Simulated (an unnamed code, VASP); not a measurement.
# Cross-check of Si49C36O38 (amorphous SiO2 against SiC(0001), 5.9 A) between VASP and the unnamed code, part 2 of 2

One calculation is typed for both programs; each brings its own data sets. How far apart do they land? Of the first pair: The structure shown is the start of the unnamed-code relaxation below; VASP solves that cell, so the two are compared at the walk's first step.

VASP 6.6.1 and the unnamed code.

So far. Step 3 (VASP: single point, PBE, start cell, pair 1): The run ends at a pressure of 1.20 GPa, with forces up to 2.0 eV/Å.

## Step 4: Side by side

Known differences besides the potentials themselves: the cutoff is 420 eV in the unnamed code and 520 eV in VASP (PREC = Accurate, projectors in real space). Total energies have different zeros and are not compared.

Forces on 8 of the 123 atoms, those with the largest forces and the largest differences (eV/Å; atoms numbered as in POSCAR):

```csv
atom,"unnamed code x, y, z","VASP x, y, z"
Si2,"-0.313, 0.036, 1.246","-0.315, 0.044, 1.251"
Si13,"-0.001, -0.074, 1.954","0.001, -0.072, 1.951"
Si14,"0.026, 0.215, 1.000","0.034, 0.215, 1.006"
Si42,"-0.703, 0.538, 1.341","-0.800, 0.608, 1.428"
C72,"-0.292, 0.183, -1.037","-0.268, 0.184, -1.045"
O94,"1.271, 1.371, 0.205","0.546, 0.604, -0.102"
O110,"0.079, 0.163, 0.335","0.394, 0.443, 0.289"
O114,"-1.343, -0.995, -0.165","-0.618, -0.222, 0.143"
```

The forces differ by 92 meV/Å r.m.s., which is 29.4 % of the r.m.s. force of 0.311 eV/Å (both taken over all components).

## Step 5: unnamed code: relaxation, PBE

This run makes the geometry at which the two programs are then compared. The cell compared in this pair holds 1491.67 Å³, against 1488.67 Å³ for the pair before.

The structure compared here is the end of the unnamed-code relaxation.

This is the run of step 2 again, met here at its other cell.

## Step 6: VASP: single point, PBE, cell relaxed in part, pair 2

The same cell, functional, mesh and smearing now go to VASP, with its own data sets.

Input file INCAR:

```
SYSTEM = Si49C36O38
PREC = Accurate
ENCUT = 600
EDIFF = 1E-06
NELM = 120
ISMEAR = -1
SIGMA = 0.025
LREAL = Auto
ALGO = Normal
GGA = PE
NBANDS = 384
LORBIT = 11
LWAVE = .FALSE.
LCHARG = .FALSE.
ISIF = 2
LASPH = .TRUE.
GGA_COMPAT = .FALSE.
NCORE = 4
```

Input file POSCAR:

```
Si49C36O38
1.0
    9.2700000000      0.0000000000      0.0000000000
    0.0000000000     10.7040700000      0.0000000000
    0.0000000000      0.0000000000     15.0329170000
Si C O
49 36 38
Direct
    0.0047300000      0.0020600000      0.0586200000
    0.0028500000      0.9933700000      0.4100100000
    0.9999900000      0.1664100000      0.2281900000
    0.1677100000      0.2512900000      0.0593700000
    0.1659500000      0.2466100000      0.3967400000
    0.1675000000      0.4191800000      0.2218200000
    0.0081000000      0.5112000000      0.0447600000
    0.9965100000      0.4984000000      0.3911500000
    0.0008400000      0.6670300000      0.2223000000
    0.1744000000      0.7479100000      0.0555200000
    0.1655400000      0.7522900000      0.3912900000
    0.1670100000      0.9172500000      0.2279500000
    0.3388100000      0.9997900000      0.0834700000
    0.3357600000      0.0010400000      0.3957500000
    0.3351000000      0.1700400000      0.2261700000
    0.5045200000      0.2509000000      0.0559200000
    0.4991700000      0.2547100000      0.3874200000
    0.4999500000      0.4189400000      0.2229400000
    0.3392700000      0.4983900000      0.0572000000
    0.3275400000      0.5041600000      0.3965100000
    0.3366500000      0.6683500000      0.2212600000
    0.5100700000      0.7471900000      0.0475900000
    0.5014500000      0.7527400000      0.3891600000
    0.5047400000      0.9150700000      0.2218700000
    0.6761700000      0.9939400000      0.0469500000
    0.6684600000      0.0017600000      0.3908600000
    0.6680300000      0.1665700000      0.2165900000
    0.8410400000      0.2486500000      0.0531200000
    0.8278900000      0.2507500000      0.3863500000
    0.8361700000      0.4190300000      0.2151300000
[... 87 atom lines left out ...]
    0.0492300000      0.1337900000      0.6327700000
    0.4724800000      0.3912400000      0.8001900000
    0.8259100000      0.7593700000      0.9441200000
    0.7496400000      0.7031600000      0.7943000000
    0.1556500000      0.2374000000      0.9501700000
    0.0249000000      0.5470300000      0.9378300000
```

Input file KPOINTS:

```
Automatic mesh
0
Gamma
1 1 1
0 0 0
```

Potentials, in the order of the species: Si, C and O (PBE family, release 64).

Command:

```
$ mpirun -np 16 vasp_gam
```

Numbers of over 12 decimals in the logs are rounded to 6 here.

What it wrote:

```text
[... set-up lines as in an earlier step ...]
 entering main loop
       N       E                     dE             d eps       ncg     rms          rms(c)
DAV:   1     0.460379572235E+04    0.46038E+04   -0.34321E+05   768   0.161E+03
DAV:   2    -0.539101516913E+03   -0.51429E+04   -0.48578E+04   944   0.340E+02
DAV:   3    -0.100141665129E+04   -0.46232E+03   -0.45597E+03   936   0.101E+02
DAV:   4    -0.101421008304E+04   -0.12793E+02   -0.12719E+02   928   0.181E+01
[...]
DAV:  29    -0.899433969787E+03   -0.94541E-05   -0.17942E-04   976   0.885E-03    0.647E-02
DAV:  30    -0.899433963404E+03    0.63830E-05   -0.49505E-05   824   0.556E-03    0.151E-02
DAV:  31    -0.899433963516E+03   -0.11148E-06   -0.43806E-06   632   0.232E-03
   1 F= -.89943396E+03 E0= -.89937946E+03  d E =-.109015E+00
```

Parts of OUTCAR (step 6):

```text
  Total       20.8387912      7.2786642      0.5712830     -7.4358843     -5.3102269     18.1779116
  in kB       22.3826329      7.8179039      0.6136065     -7.9867717     -5.7036350     19.5246220
  external PRESSURE =      10.2713811 kB  Pullay stress =       0.0000000 kB

  FREE ENERGIE OF THE ION-ELECTRON SYSTEM (eV)
  ---------------------------------------------------
  free  energy   TOTEN  =      -899.4339635157 eV

  energy  without entropy=     -899.3249481590  energy(sigma->0) =     -899.37945584

[... 3 further parts left out ...]
[key lines of the parts left out:]
E-fermi :   4.6401
```

The run ends at a pressure of 1.03 GPa, with forces up to 1.6 eV/Å.

## Step 7: Differences

What differs besides the data sets and the points named for the pairs above, as far as they apply: the cutoff is 420 eV in the unnamed code and 600 eV in VASP (PREC = Accurate, projectors in real space). Total energies have different zeros and are not compared.

The two programs side by side:

```csv
quantity,unnamed code,VASP,difference
pressure (GPa),1.07,1.03,+0.04
```

Forces on 7 of the 123 atoms, those with the largest forces and the largest differences (eV/Å; atoms numbered as in POSCAR):

```csv
atom,"unnamed code x, y, z","VASP x, y, z"
Si42,"-0.005, -0.002, 0.010","-0.087, 0.069, 0.085"
C79,"0.004, -0.011, -0.048","0.014, -0.043, -0.156"
O90,"-0.024, -0.015, -0.002","-0.287, -0.273, -0.030"
O94,"-0.061, -0.063, 0.021","-1.202, -0.882, 0.532"
O110,"0.022, 0.013, 0.014","0.305, 0.295, 0.033"
O114,"0.072, 0.056, -0.030","1.194, 0.882, -0.507"
O116,"0.008, -0.014, -0.009","0.077, -0.108, -0.102"
```

The forces differ by 116 meV/Å r.m.s., where the r.m.s. force is 0.011 eV/Å in the unnamed code and 0.123 eV/Å in VASP: the atoms lie near their places of rest in the unnamed code, so a percentage would say little (all taken over all components).

## Step 8: Outcome

| Quantity | Value |
| --- | --- |
| r.m.s. force difference (single point, PBE, start cell, pair 1) | 29 % of the r.m.s. force |
| r.m.s. force difference (single point, PBE, cell relaxed in part, pair 2) | 116 meV/Å |

In words: The r.m.s. force difference is 29 % of the r.m.s. force (single point, PBE, start cell, pair 1), beyond the 3 % picked in this series as the mark of a large difference. What causes the difference of the single point, PBE, start cell, pair 1 pair stays open here. What causes the difference of the single point, PBE, cell relaxed in part, pair 2 pair stays open here. Such differences can come from data sets, numerical settings and the points named under the comparisons, not from the functional's error against experiment.

[Lines on the potential files, build, host, timing and source positions are cut from VASP's logs without a mark.]

[Logs are printed without paths, hosts, clocks, repeated set-up lines and the standing remarks that a program may print on its own settings, such as how far it seeks lower states.]

[Hosts, paths, dates, database ids (printed as entryN), source tags and the programs' standing remarks are cut or masked in the printed files.]

[VASP runs that did not converge can be left out without a line of their own.]
